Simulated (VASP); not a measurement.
Input:

```
MgO
1.0
    3.23430     0.00000     0.00000
   -1.61715     2.80099     0.00000
    0.00000     0.00000    15.65801
Mg O
6 6
Cartesian
  0.00000   0.00000  15.65479
  0.00000   0.00000   7.82579
  1.61715   0.93366  13.06580
  0.00000   1.86733   5.23680
  1.61715   0.93366   2.61281
  0.00000   1.86733  10.44182
  0.00000   0.00000  13.69089
  0.00000   0.00000   5.86189
  1.61715   0.93366  11.08428
  0.00000   1.86733   3.25527
  1.61715   0.93366   0.63134
  0.00000   1.86733   8.46035
```

The numbers are results of r2SCAN meta-GGA, VASP's PBE PAW potentials (set 64) (plane waves; VASP), not measurements. Settings: 520 eV cut-off, 10×10×2 Γ-centred mesh, Gaussian smearing of 0.010 eV, potentials Mg O.

Problem. Give the direction-averaged independent-particle dielectric function (no local fields, no excitons; a broadening of 0.1 eV leaves a tail below the gap, and fine structure carries the noise of the k-mesh).

Solution. 
| ħω (eV) | ε₁ | ε₂ |
|---|---|---|
| 0.00 | 2.75 | 0.00 |
| 0.20 | 2.75 | 0.00 |
| 0.40 | 2.75 | 0.00 |
| 0.60 | 2.75 | 0.00 |
| 0.80 | 2.76 | 0.00 |
| 1.00 | 2.77 | 0.00 |
| 1.20 | 2.78 | 0.01 |
| 1.40 | 2.79 | 0.01 |
| 1.60 | 2.80 | 0.01 |
| 1.80 | 2.82 | 0.01 |
| 2.00 | 2.84 | 0.01 |
| 2.20 | 2.86 | 0.01 |
| 2.40 | 2.88 | 0.01 |
| 2.60 | 2.91 | 0.01 |
| 2.80 | 2.94 | 0.02 |
| 3.00 | 2.98 | 0.02 |
| 3.20 | 3.02 | 0.02 |
| 3.40 | 3.07 | 0.03 |
| 3.60 | 3.14 | 0.03 |
| 3.80 | 3.21 | 0.04 |
| 4.10 | 3.38 | 0.08 |
| 4.30 | 3.52 | 0.21 |
| 4.50 | 3.52 | 0.24 |
| 4.70 | 3.86 | 0.41 |
| 4.90 | 3.52 | 0.87 |
| 5.10 | 3.73 | 0.74 |
| 5.30 | 3.16 | 1.20 |
| 5.50 | 3.37 | 0.55 |
| 5.70 | 3.78 | 0.87 |
| 5.90 | 3.79 | 1.30 |
| 6.10 | 3.20 | 1.48 |
| 6.30 | 2.82 | 1.21 |
| 6.50 | 3.27 | 0.69 |
| 6.70 | 3.81 | 1.02 |
| 6.90 | 3.81 | 1.51 |
| 7.10 | 3.38 | 1.68 |
| 7.30 | 3.33 | 1.60 |
| 7.50 | 3.54 | 1.53 |
| 7.70 | 3.51 | 1.70 |
| 8.00 | 3.85 | 2.40 |
The swings of ε₂ above its onset are largely noise of the 10×10×2 mesh and shouldn't be read as peaks of the material; the onset and the overall rise towards 8 eV are what the table shows. ε₁(0) averages 2.75, so the electronic refractive index below the gap tends to √2.75 = 1.66.

The structure was generated: MgO was put into the 6H type (P6_3mc), which need not be its known phase. It was relaxed first, which changed the volume by -5 %.
